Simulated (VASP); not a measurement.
Method: LDA (Ceperley-Alder, Perdew-Zunger), VASP's LDA PAW potentials (set 64) (plane waves; VASP 6.6.1).

VASP ran on this input.

### KPOINTS
```
Automatic mesh
0
Gamma
  7 7 7
0 0 0
```

### INCAR
```
ALGO=Normal
EDIFF=1E-6
ENCUT=300
ISIF=2
ISMEAR=-1
ISPIN=2
LASPH=.TRUE.
LCHARG=.FALSE.
LMAXMIX=4
LORBIT=11
LREAL=.FALSE.
LWAVE=.FALSE.
NELM=100
PREC=Accurate
SIGMA=0.1
SYSTEM=Mn3Si
```

### POSCAR
```
Mn3Si
2.821920
  0.0000000000   1.0000000000   1.0000000000
  1.0000000000   0.0000000000   1.0000000000
  1.0000000000   1.0000000000   0.0000000000
Mn Si
3 1
Cart
  0.5000000000   0.5000000000   0.5000000000
  1.5000000000   1.5000000000   1.5000000000
  1.0000000000   1.0000000000   1.0000000000
  0.0000000000   0.0000000000   0.0000000000
```

POTCAR, in this order: Mn_pv Si (LDA.64 set). Program: vasp_std. The INCAR's line for the spin-polarised start is left out here.

The run wrote:

OSZICAR:
```
       N       E                     dE             d eps       ncg     rms          rms(c)
DAV:   1     0.381471040231E+03    0.38147E+03   -0.18326E+04  2624   0.129E+03
DAV:   2    -0.185554424171E+02   -0.40003E+03   -0.38128E+03  2515   0.414E+02
DAV:   3    -0.381892124199E+02   -0.19634E+02   -0.19215E+02  2767   0.108E+02
DAV:   4    -0.384785178681E+02   -0.28931E+00   -0.28882E+00  2741   0.132E+01
DAV:   5    -0.384841093568E+02   -0.55915E-02   -0.55911E-02  2791   0.186E+00    0.327E+01
DAV:   6    -0.406956024465E+02   -0.22115E+01   -0.37260E+01  2702   0.658E+01    0.307E+01
DAV:   7    -0.439466479305E+02   -0.32510E+01   -0.65973E+01  2618   0.583E+01    0.357E+01
DAV:   8    -0.375057114558E+02    0.64409E+01   -0.21292E+01  2674   0.400E+01    0.659E+00
DAV:   9    -0.374469183456E+02    0.58793E-01   -0.79982E-01  2599   0.755E+00    0.317E+00
DAV:  10    -0.374357563743E+02    0.11162E-01   -0.10408E-01  2784   0.292E+00    0.272E+00
DAV:  11    -0.374861035003E+02   -0.50347E-01   -0.60598E-02  2915   0.215E+00    0.214E+00
DAV:  12    -0.375013455039E+02   -0.15242E-01   -0.74228E-03  3007   0.690E-01    0.206E+00
DAV:  13    -0.375479324827E+02   -0.46587E-01   -0.81230E-02  3269   0.305E+00    0.128E+00
DAV:  14    -0.375651160613E+02   -0.17184E-01   -0.15355E-01  2914   0.384E+00    0.968E-01
DAV:  15    -0.375713542782E+02   -0.62382E-02   -0.12379E-02  2578   0.111E+00    0.484E-01
DAV:  16    -0.375744734706E+02   -0.31192E-02   -0.15790E-02  2739   0.104E+00    0.292E-01
DAV:  17    -0.375757157540E+02   -0.12423E-02   -0.12027E-02  2774   0.894E-01    0.208E-01
DAV:  18    -0.375759611095E+02   -0.24536E-03   -0.82148E-04  2529   0.274E-01    0.691E-02
DAV:  19    -0.375759750549E+02   -0.13945E-04   -0.48197E-04  3033   0.185E-01    0.543E-02
DAV:  20    -0.375759839724E+02   -0.89176E-05   -0.94156E-05  2665   0.948E-02    0.438E-02
DAV:  21    -0.375760004706E+02   -0.16498E-04   -0.40689E-05  2496   0.625E-02    0.115E-02
DAV:  22    -0.375760018748E+02   -0.14042E-05   -0.23511E-06  1917   0.114E-02    0.256E-03
DAV:  23    -0.375760019020E+02   -0.27226E-07   -0.68888E-07  1345   0.660E-03
   1 F= -.37576002E+02 E0= -.37501342E+02  d E =-.149319E+00  mag=     1.3523
```

OUTCAR:
```
------------------------ aborting loop because EDIFF is reached ----------------------------------------
  FORCE on cell =-STRESS in cart. coord.  units (eV):
  Direction    XX          YY          ZZ          XY          YZ          ZX
  --------------------------------------------------------------------------------------
  Total       -5.3421634     -5.3421634     -5.3421634      0.0000000      0.0000000      0.0000000
  in kB     -190.4424071   -190.4424071   -190.4424071      0.0000000      0.0000000      0.0000000
  external PRESSURE =    -190.4424071 kB  Pullay stress =       0.0000000 kB
  volume of cell :       44.94
      direct lattice vectors                 reciprocal lattice vectors
     0.000000000  2.821920000  2.821920000    -0.177184328  0.177184328  0.177184328
     2.821920000  0.000000000  2.821920000     0.177184328 -0.177184328  0.177184328
     2.821920000  2.821920000  0.000000000     0.177184328  0.177184328 -0.177184328
 POSITION                                       TOTAL-FORCE (eV/Angst)
 -----------------------------------------------------------------------------------
      1.41096      1.41096      1.41096        -0.000000     -0.000000     -0.000000
      4.23288      4.23288      4.23288         0.000000      0.000000      0.000000
      2.82192      2.82192      2.82192        -0.000000      0.000000     -0.000000
      0.00000      0.00000      0.00000        -0.000000      0.000000     -0.000000
 -----------------------------------------------------------------------------------
    total drift:                               -0.000000      0.000000      0.000000
  FREE ENERGIE OF THE ION-ELECTRON SYSTEM (eV)
  ---------------------------------------------------
  free  energy   TOTEN  =       -37.5760019020 eV

  energy  without entropy=      -37.4266826675  energy(sigma->0) =      -37.50134228

 total charge

# of ion       s       p       d       tot
------------------------------------------
    1        0.349   6.371   5.274  11.993
    2        0.349   6.371   5.274  11.993
    3        0.390   6.375   5.126  11.890
    4        0.728   0.917   0.000   1.646
--------------------------------------------------
tot          1.815  20.033  15.673  37.522

 magnetization (x)

# of ion       s       p       d       tot
------------------------------------------
    1       -0.003  -0.009  -0.322  -0.335
    2       -0.003  -0.009  -0.322  -0.335
    3        0.014   0.016   1.934   1.963
    4        0.016   0.007   0.000   0.023
--------------------------------------------------
tot          0.023   0.005   1.289   1.317
```
(Selected blocks of OUTCAR.)

At this cut-off the stress carries a Pulay error, which pulls relaxed volumes low. The run has a spin-polarised start. Other spin orders were not tried in this run.

The structure comes from a computed database's Mn3Si entry (Fm-3m); how it stands against other phases isn't given here. The cell was not relaxed at this level.
